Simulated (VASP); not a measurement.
Method: PBEsol GGA, VASP's PBE PAW potentials (set 64) (plane waves; VASP).

A VASP calculation is set up with these files.

KPOINTS:
```
Automatic mesh
0
Gamma
7 7 7
0 0 0
```

### INCAR
```
# general
SYSTEM =SrTe
PREC   =Accurate
ENCUT  =500
LREAL  =.FALSE.
LASPH  =.TRUE.

# electronic loop
EDIFF  =1E-6
NELM   =100
ALGO   =Normal
LMAXMIX=4

# smearing
ISMEAR =0
SIGMA  =0.05

# functional
GGA    =PS

# ions
IBRION =2
NSW    =40
ISIF   =3
EDIFFG =-0.02
PSTRESS=50

# output
LWAVE  =.FALSE.
LCHARG =.FALSE.
```

**POSCAR**
```
SrTe
1
   -0.0000000000     3.1877965484     3.1877965484
    3.1877965484    -0.0000000000     3.1877965484
    3.1877965484     3.1877965484    -0.0000000000
Sr Te
1 1
Direct
  0.0000000000   0.0000000000   0.0000000000
  0.5000000000   0.5000000000   0.5000000000
```

POTCAR, in this order: Sr_sv Te (PBE.64 set). Program: vasp_std.

The resulting files:

OSZICAR:
```
       N       E                     dE             d eps       ncg     rms          rms(c)
DAV:   1     0.728259258752E+02    0.72826E+02   -0.70382E+03   480   0.114E+03
DAV:   2    -0.434229733338E+01   -0.77168E+02   -0.71966E+02   576   0.209E+02
DAV:   3    -0.859647339750E+01   -0.42542E+01   -0.42129E+01   640   0.450E+01
DAV:   4    -0.881908795889E+01   -0.22261E+00   -0.22241E+00   736   0.949E+00
DAV:   5    -0.882213041421E+01   -0.30425E-02   -0.30423E-02   644   0.122E+00    0.206E+01
DAV:   6    -0.873730818729E+01    0.84822E-01   -0.12825E-01   572   0.232E+00    0.122E+01
DAV:   7    -0.872750451436E+01    0.98037E-02   -0.14419E-01   632   0.283E+00    0.711E-01
DAV:   8    -0.872601903469E+01    0.14855E-02   -0.18049E-02   584   0.738E-01    0.255E-01
DAV:   9    -0.872615013747E+01   -0.13110E-03   -0.71118E-04   608   0.212E-01    0.735E-02
DAV:  10    -0.872618926884E+01   -0.39131E-04   -0.50093E-05   660   0.507E-02    0.185E-02
DAV:  11    -0.872619560448E+01   -0.63356E-05   -0.62494E-06   600   0.215E-02    0.114E-02
DAV:  12    -0.872619549838E+01    0.10610E-06   -0.28847E-07   416   0.398E-03
   1 F= -.67042884E+01 E0= -.67042884E+01  d E =-.670429E+01
```

OUTCAR:
```
------------------------ aborting loop because EDIFF is reached ----------------------------------------
  FORCE on cell =-STRESS in cart. coord.  units (eV):
  Direction    XX          YY          ZZ          XY          YZ          ZX
  --------------------------------------------------------------------------------------
  Total        2.0165023      2.0165023      2.0165023      0.0000000      0.0000000      0.0000000
  in kB       49.8663434     49.8663434     49.8663434      0.0000000      0.0000000      0.0000000
  external PRESSURE =      -0.1336566 kB  Pullay stress =      50.0000000 kB
  volume of cell :       64.79
      direct lattice vectors                 reciprocal lattice vectors
     0.000000000  3.187796548  3.187796548    -0.156848153  0.156848153  0.156848153
     3.187796548  0.000000000  3.187796548     0.156848153 -0.156848153  0.156848153
     3.187796548  3.187796548  0.000000000     0.156848153  0.156848153 -0.156848153
 POSITION                                       TOTAL-FORCE (eV/Angst)
 -----------------------------------------------------------------------------------
      0.00000      0.00000      0.00000         0.000000     -0.000000      0.000000
      3.18780      3.18780      3.18780        -0.000000      0.000000     -0.000000
 -----------------------------------------------------------------------------------
    total drift:                                0.000000      0.000000      0.000000
  FREE ENERGIE OF THE ION-ELECTRON SYSTEM (eV)
  ---------------------------------------------------
  free  energy   TOTEN  =        -8.7261954984 eV

  energy  without entropy=       -8.7261954984  energy(sigma->0) =       -8.72619550
  enthalpy is  TOTEN    =        -6.7042883589 eV   P V=        2.0219071395

 reached required accuracy - stopping structural energy minimisation
```
(Selected blocks of OUTCAR.)

The structure was generated: SrTe was put into the rock salt type (Fm-3m), which need not be its known phase. It was relaxed first under an external pressure of 5 GPa.
